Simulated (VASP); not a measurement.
These are PBEsol GGA, VASP's PBE PAW potentials (set 64) (plane waves; VASP 6.6.1) values and carry that method's errors.

The input files of a VASP run:

INCAR:
```
ALGO=Normal
EDIFF=1E-6
EDIFFG=-0.02
ENCUT=500
GGA=PS
IBRION=2
ISIF=3
ISMEAR=0
LASPH=T
LCHARG=F
LREAL=F
LWAVE=F
NELM=100
NSW=40
PREC=Accurate
PSTRESS=100
SIGMA=0.05
SYSTEM=K2S
```

### KPOINTS
```
Automatic mesh
0
Gamma
6 6 6
0 0 0
```

File POSCAR:
```
K2S
1.0
  0.0000000000   3.3530135808   3.3530135808
  3.3530135808   0.0000000000   3.3530135808
  3.3530135808   3.3530135808   0.0000000000
K S
2 1
direct
  0.2500000000   0.2500000000   0.2500000000
  0.7500000000   0.7500000000   0.7500000000
  0.0000000000   0.0000000000   0.0000000000
```

POTCAR, in this order: K_sv S (PBE.64 set). Program: vasp_std.

Task: What will the output report for the number of irreducible k-points (NKPTS), largest plane-wave count, number of space-group operations, FFT grid (NGX, NGY, NGZ)?

Result: 
- number of irreducible k-points (NKPTS) = 16
- largest plane-wave count = 1936
- number of space-group operations = 48
- FFT grid (NGX, NGY, NGZ) = 36 × 36 × 36

The compound is K2S in the antifluorite structure. It was relaxed first under an external pressure of 10 GPa.
